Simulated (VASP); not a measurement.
# PdPt (R-3m) in VASP: notebook

PdPt is run at these levels: PBEsol; tasks: single point.

Everything below comes from runs of VASP 6.6.1. Logs are shortened: lines on timing, memory, paths and dates and some standing lists are left out, and cuts for length are marked.

## Step 1: The cell of the first run

The structure is trigonal, space group R-3m (No. 166). The conventional cell has a = 2.744 Å, b = 2.744 Å, c = 13.565 Å, α = 90.00°, β = 90.00°, γ = 120.00°. Within 3.6 Å of Pd (site symmetry -3m) lie 6 Pd at 2.74 Å and 6 Pt at 2.76 Å. Pt (site symmetry -3m) has 6 Pt at 2.74 Å and 6 Pd at 2.76 Å within 3.6 Å.

## Step 2: Single point, PBEsol

INCAR reads:

```
  ALGO = Fast
  EDIFF = 1E-7
  ENCUT = 520
  GGA = PS
  ISIF = 2
  ISMEAR = 0
  LASPH = True
  LCHARG = False
  LREAL = False
  LWAVE = False
  NBANDS = 17
  NELM = 60
  PREC = Accurate
  SIGMA = 0.1
```

KPOINTS reads:

```
k-points
0
Gamma
  12 12 12
```

POSCAR reads:

```
PdPt
1.0
    3.9042826160      1.9638031818      1.9638031818
    1.9638031818      3.9042826160      1.9638031818
    1.9638031818      1.9638031818      3.9042826160
Pd Pt
1 1
Direct
    0.0000000000      0.0000000000      0.0000000000
    0.5000000000      0.5000000000      0.5000000000
```

Potentials or basis: VASP PAW PBE potentials, release 64 (Pd, Pt).

Started as:

```console
$ cat potpaw_PBE.64/Pd/POTCAR potpaw_PBE.64/Pt/POTCAR > POTCAR
$ mpirun -np 1 vasp_std > vasp.out
```

OUTCAR:

```text
EDIFF = 1E-7
   ENCUT = 520
   GGA = PS
   ISIF = 2
   ISMEAR = 0
   LASPH = True
   LREAL = False
   NELM = 60
   PREC = Accurate

 ion  position               nearest neighbor table
   1  0.000  0.000  0.000-   2 2.76   2 2.76   2 2.76   2 2.76   2 2.76   2 2.76
   2  0.500  0.500  0.500-   1 2.76   1 2.76   1 2.76   1 2.76   1 2.76   1 2.76

  LATTYP: Found a trigonal (rhomboedric) cell.
 ALAT       =     4.7912909137
 COS(alpha) =     0.8359738818

  Lattice vectors:

 A1 = (   3.9042826160,   1.9638031818,   1.9638031818)
 A2 = (   1.9638031818,   3.9042826160,   1.9638031818)
 A3 = (   1.9638031818,   1.9638031818,   3.9042826160)

Analysis of symmetry for initial positions (statically):
=====================================================================
 Subroutine PRICEL returns:
 Original cell was already a primitive cell.

 Routine SETGRP: Setting up the symmetry group for a
 trigonal (rhombohedral) supercell.

 Subroutine GETGRP returns: Found 12 space group operations
 (whereof 12 operations were pure point group operations)
 out of a pool of 12 trial point group operations.

The static configuration has the point symmetry D_3d.

Analysis of symmetry for dynamics (positions and initial velocities):
=====================================================================
 Subroutine PRICEL returns:
 Original cell was already a primitive cell.

 Routine SETGRP: Setting up the symmetry group for a
 trigonal (rhombohedral) supercell.

 Subroutine GETGRP returns: Found 12 space group operations
 (whereof 12 operations were pure point group operations)
 out of a pool of 12 trial point group operations.

The dynamic configuration has the point symmetry D_3d.

 Subroutine INISYM returns: Found 12 space group operations
 (whereof 12 operations are pure point group operations),
 and found     1 'primitive' translations

----------------------------------------------------------------------------------------

                                     Primitive cell

  volume of cell :      29.4907

  direct lattice vectors                    reciprocal lattice vectors
     3.904282616  1.963803182  1.963803182     0.386118747 -0.129217815 -0.129217815
     1.963803182  3.904282616  1.963803182    -0.129217815  0.386118747 -0.129217815
     1.963803182  1.963803182  3.904282616    -0.129217815 -0.129217815  0.386118747

  length of vectors
     4.791290914  4.791290914  4.791290914     0.427179323  0.427179323  0.427179323

  position of ions in fractional coordinates (direct lattice)
     0.000000000  0.000000000  0.000000000
     0.500000000  0.500000000  0.500000000

  ion indices of the primitive-cell ions
   primitive index   ion index
                 1           1
                 2           2

----------------------------------------------------------------------------------------

 KPOINTS: k-points

Automatic generation of k-mesh.
 Grid dimensions read from file:
 generate k-points for:   12   12   12

 Generating k-lattice:

  Cartesian coordinates                     Fractional coordinates (reciprocal lattice)
     0.032176562 -0.010768151 -0.010768151     0.083333333  0.000000000  0.000000000
    -0.010768151  0.032176562 -0.010768151     0.000000000  0.083333333  0.000000000
    -0.010768151 -0.010768151  0.032176562     0.000000000  0.000000000  0.083333333

  Length of vectors
     0.035598277  0.035598277  0.035598277

  Shift w.r.t. Gamma in fractional coordinates (k-lattice)
     0.000000000  0.000000000  0.000000000

 Subroutine IBZKPT returns following result:
 ===========================================

 Found    189 irreducible k-points:

 Following reciprocal coordinates:
            Coordinates               Weight
  0.000000  0.000000  0.000000      1.000000
  0.083333  0.000000  0.000000      6.000000
  0.166667  0.000000  0.000000      6.000000
  0.250000  0.000000  0.000000      6.000000
  0.333333  0.000000  0.000000      6.000000
  0.416667  0.000000  0.000000      6.000000
[... 16 lines left out ...]
  0.500000  0.166667  0.000000     12.000000
 -0.416667  0.166667  0.000000     12.000000
 [... further k-points ...]
   k-points           NKPTS =    189   k-points in BZ     NKDIM =    189   number of bands    NBANDS=     17
   number of dos      NEDOS =    301   number of ions     NIONS =      2
   total plane-waves  NPLWV =  46656
   dimension x,y,z NGX =    36 NGY =   36 NGZ =   36
   dimension x,y,z NGXF=    72 NGYF=   72 NGZF=   72
   ions per type =               1   1
   NGX,Y,Z   is equivalent  to a cutoff of  12.49, 12.49, 12.49 a.u.
   NGXF,Y,Z  is equivalent  to a cutoff of  24.98, 24.98, 24.98 a.u.
 SYSTEM =  unknown system
   PREC   = accura    normal or accurate (medium, high low for compatibility)
   ISTART =      0    job   : 0-new  1-cont  2-samecut
   ICHARG =      2    charge: 1-file 2-atom 10-const
   ISPIN  =      1    spin polarized calculation?
   LNONCOLLINEAR =      F non collinear calculations
   LSORBIT =      F    spin-orbit coupling
   LASPH  =      T    aspherical Exc in radial PAW
   ENCUT  =  520.0 eV  38.22 Ry    6.18 a.u.   8.91  8.91  8.91*2*pi/ulx,y,z
   NELM   =     60;   NELMIN=  2; NELMDL= -5     # of ELM steps
   EDIFF  = 0.1E-06   stopping-criterion for ELM
   LREAL  =      F    real-space projection
   EDIFFG = 0.1E-05   stopping-criterion for IOM
   NSW    =      0    number of steps for IOM
   IBRION =     -1    ionic relax: 0-MD 1-quasi-New 2-CG
   NFREE  =      0    steps in history (QN), initial steepest desc. (CG)
   ISIF   =      2    stress and relaxation
   ISYM   =      2    0-nonsym 1-usesym 2-fastsym
   POTIM  = 0.5000    time-step for ionic-motion
   TEBEG  =    0.0;   TEEND  =   0.0 temperature during run
   PSTRESS=    0.0 pullay stress
   NELECT =      20.0000    total number of electrons
   NUPDOWN=      -1.0000    fix difference up-down
   EMIN   =  10.00;   EMAX   =-10.00  energy-range for DOS
   EFERMI =   0.00;   METHOD = LEGACY
   ISMEAR =     0;   SIGMA  =   0.10  broadening in eV -4-tet -1-fermi 0-gaus
   EFERMI_NEDOS =   21; number of points for ismear=-14 and -15
   IALGO  =     68    algorithm
   IMIX   =      4    mixing-type and parameters
     AMIX     =   0.40;   BMIX     =  1.00
     AMIX_MAG =   1.60;   BMIX_MAG =  1.00
  volume/ion in A,a.u.               =      14.75        99.51
  Fermi-wavevector in a.u.,A,eV,Ry     =   1.438324  2.718038 28.147392  2.068775
  Thomas-Fermi vector in A             =   2.557303
   LORBIT       =      0    0 simple, 1 ext, 2 COOP (PROOUT), +10 PAW based schemes
   GGA     = PS    functional components
   LHFCALC =     F    Hartree Fock is set to
   AEXX    =    0.0000 exact exchange contribution
   IVDW    =     0    specifies the selected vdW correction
   LEPSILON=     F    determine dielectric tensor
   LRPA    =     F    only Hartree local field effects (RPA)
 non-spin polarized calculation
 RMM-DIIS sequential band-by-band and
 Gauss-broadening in eV      SIGMA  =   0.10
  energy-cutoff  :      520.00
  volume of cell :       29.49
 maximum number of plane-waves:       806
   NGX = 17   NGY = 17   NGZ = 17

 number of electron      20.0000000 magnetization

 Free energy of the ion-electron system (eV)
  ---------------------------------------------------
  ext. energy  EPLUGINS =         0.00000000
  ---------------------------------------------------
  free energy    TOTEN  =       -13.02390329 eV

  energy without entropy =      -13.00339575  energy(sigma->0) =      -13.01364952

 E-fermi :  10.5557     XC(G=0): -13.5792

 val. band max:       10.5535894135   @ k =   0.4167   0.4167   0.1667
 cond. band min:      10.5558318645   @ k =  -0.2500   0.3333   0.2500
 fundamental gap:      0.0022424510
 Fermi energy:        10.5556873576

 k-point     1 :       0.0000    0.0000    0.0000
  band No.  band energies     occupation
      1       1.3673      2.00000
      2       4.2739      2.00000
      3       6.8846      2.00000
      4       6.8846      2.00000
      5       7.1823      2.00000
      6       7.4428      2.00000
[... 9 lines left out ...]
     16      30.7386      0.00000
     17      30.7393      0.00000

 k-point     2 :       0.0833    0.0000    0.0000
  band No.  band energies     occupation
      1       1.6268      2.00000
      2       4.4641      2.00000
      3       6.7360      2.00000
      4       7.0553      2.00000
      5       7.2445      2.00000
      6       7.3399      2.00000
[... 9 lines left out ...]
     16      29.7322      0.00000
     17      30.3812      0.00000

 k-point     3 :       0.1667    0.0000    0.0000
  band No.  band energies     occupation
      1       2.3571      2.00000
      2       4.9660      2.00000
      3       6.3918      2.00000
      4       6.9089      2.00000
      5       7.5072      2.00000
      6       7.5671      2.00000
[... 9 lines left out ...]
     16      28.4394      0.00000
     17      28.5511      0.00000

 k-point     4 :       0.2500    0.0000    0.0000
  band No.  band energies     occupation
      1       3.3673      2.00000
      2       5.4251      2.00000
      3       6.2401      2.00000
      4       6.4260      2.00000
      5       7.3337      2.00000
      6       7.6988      2.00000
[... 9 lines left out ...]
     16      28.4498      0.00000
     17      28.9865      0.00000
[... 343 lines left out ...]
      1       4.9794      2.00000
      2       5.5836      2.00000
      3       5.7746      2.00000
      4       6.3552      2.00000
      5       6.7545      2.00000
      6       7.0453      2.00000
[... 9 lines left out ...]
     16      24.9070      0.00000
     17      25.8551      0.00000

 k-point    23 :       0.5000    0.1667    0.0000
  band No.  band energies     occupation
      1       5.1492      2.00000
      2       5.5988      2.00000
      3       5.9189      2.00000
      4       6.2859      2.00000
      5       6.7986      2.00000
      6       7.0433      2.00000
[... 9 lines left out ...]
     16      23.7902      0.00000
     17      24.5780      0.00000

 k-point    24 :      -0.4167    0.1667    0.0000
  band No.  band energies     occupation
      1       5.0165      2.00000
      2       5.5830      2.00000
      3       6.0896      2.00000
      4       6.2602      2.00000
      5       6.9600      2.00000
      6       7.0747      2.00000
[... 9 lines left out ...]
     16      24.1377      0.00000
     17      24.4015      0.00000

 [... further k-points ...]
[... 5 lines left out ...]
  --------------------------------------------------------------------------------------
  -------------------------------------------------------------------------------------
  Total       -0.0674401     -0.0674401     -0.0674401     -0.0028270     -0.0028270     -0.0028270
  in kB       -3.6639060     -3.6639060     -3.6639060     -0.1535873     -0.1535873     -0.1535873
  external PRESSURE =      -3.6639060 kB  Pullay stress =       0.0000000 kB

 VOLUME and BASIS-vectors are now :
 -----------------------------------------------------------------------------
  energy-cutoff  :      520.00
  volume of cell :       29.49
      direct lattice vectors                 reciprocal lattice vectors
     3.904282616  1.963803182  1.963803182     0.386118747 -0.129217815 -0.129217815
     1.963803182  3.904282616  1.963803182    -0.129217815  0.386118747 -0.129217815
     1.963803182  1.963803182  3.904282616    -0.129217815 -0.129217815  0.386118747

 POSITION                                       TOTAL-FORCE (eV/Angst)
 -----------------------------------------------------------------------------------
      0.00000      0.00000      0.00000         0.000000      0.000000     -0.000000
      3.91594      3.91594      3.91594        -0.000000      0.000000      0.000000
 -----------------------------------------------------------------------------------
    total drift:                                0.000000     -0.000000      0.000000

  FREE ENERGIE OF THE ION-ELECTRON SYSTEM (eV)
  ---------------------------------------------------
  free  energy   TOTEN  =       -13.0239032943 eV

  energy  without entropy=      -13.0033957476  energy(sigma->0) =      -13.01364952
```

It took 94 s on 1 thread of Intel Xeon 6975P-C (Granite Rapids), shared host; peak memory 0.29 GiB.

What came out:

- Free energy: -13.0239 eV
- Pressure: -0.4 GPa
- Band gap on the k mesh: zero (bands 10 and 11 overlap by 1.62 eV)

Levels at points of the mesh, in eV from the Fermi level:
| k point | band 7 | band 8 | band 9 | band 10 | band 11 | band 12 | band 13 | band 14 |
| --- | --- | --- | --- | --- | --- | --- | --- | --- |
| (0.00, 0.00, 0.00) | -3.11 | -1.43 | -1.43 | 0.01 | 0.01 | 0.08 | 6.60 | 15.02 |
| (0.50, 0.00, 0.00) | -1.92 | -1.85 | -0.02 | 0.36 | 2.98 | 3.68 | 8.28 | 8.44 |
| (0.50, 0.50, 0.00) | -0.05 | 0.07 | 0.14 | 0.43 | 0.48 | 2.51 | 6.40 | 10.34 |
| (0.50, 0.50, 0.50) | -2.72 | -2.72 | -1.29 | -1.29 | -1.16 | -1.16 | 13.37 | 14.28 |

Caveat: the PAW data sets were made with another functional, which shifts forces and pressure a little; spin-orbit coupling is left out, which moves the levels of the heavy elements.

## Step 3: Single point, PBEsol

INCAR reads:

```
SYSTEM = PdPt
PREC = Accurate ; ENCUT = 520
EDIFF = 1E-6 ; ISMEAR = 1
SIGMA = 0.2 ; LREAL = .False.
LASPH = .True. ; NELM = 100
ALGO = Normal ; ISIF = 2
LWAVE = .False. ; LCHARG = .True.
GGA = PS ; LELF = .True.
LVHAR = .True. ; NBANDS = 17
```

KPOINTS reads:

```
regular mesh
0
Gamma
  12 12 12
  0 0 0
```

POSCAR reads:

```
PdPt
1.0
    3.9029320434      1.9621310744      1.9621310744
    1.9621310744      3.9029320434      1.9621310744
    1.9621310744      1.9621310744      3.9029320434
Pd Pt
1 1
Direct
    0.0000000000      0.0000000000      0.0000000000
    0.5000000000      0.5000000000      0.5000000000
```

Potentials or basis: VASP PAW PBE potentials, release 64 (Pd, Pt).

Started as:

```console
$ cat potpaw_PBE.64/Pd/POTCAR potpaw_PBE.64/Pt/POTCAR > POTCAR
$ mpirun -np 1 vasp_std > vasp.out
```

It took 72 s on 1 thread of Intel Xeon 6975P-C (Granite Rapids), shared host; peak memory 0.28 GiB.

It converged, with:

```yaml
Free_energy: -13.0160 eV
Pressure: -0.4 GPa
Band_gap_on_the_k_mesh: zero (bands 10 and 11 overlap by 1.62 eV)
```

Levels at points of the mesh, in eV from the Fermi level:
| k point | band 7 | band 8 | band 9 | band 10 | band 11 | band 12 | band 13 | band 14 |
| --- | --- | --- | --- | --- | --- | --- | --- | --- |
| (0.00, 0.00, 0.00) | -3.11 | -1.42 | -1.42 | 0.02 | 0.02 | 0.09 | 6.62 | 15.02 |
| (0.50, 0.00, 0.00) | -1.93 | -1.85 | -0.02 | 0.36 | 2.98 | 3.68 | 8.29 | 8.44 |
| (0.50, 0.50, 0.00) | -0.05 | 0.08 | 0.14 | 0.43 | 0.48 | 2.51 | 6.40 | 10.35 |
| (0.50, 0.50, 0.50) | -2.71 | -2.71 | -1.29 | -1.29 | -1.16 | -1.16 | 13.39 | 14.30 |

Caveat: the PAW data sets were made with another functional, which shifts forces and pressure a little; spin-orbit coupling is left out, which moves the levels of the heavy elements.
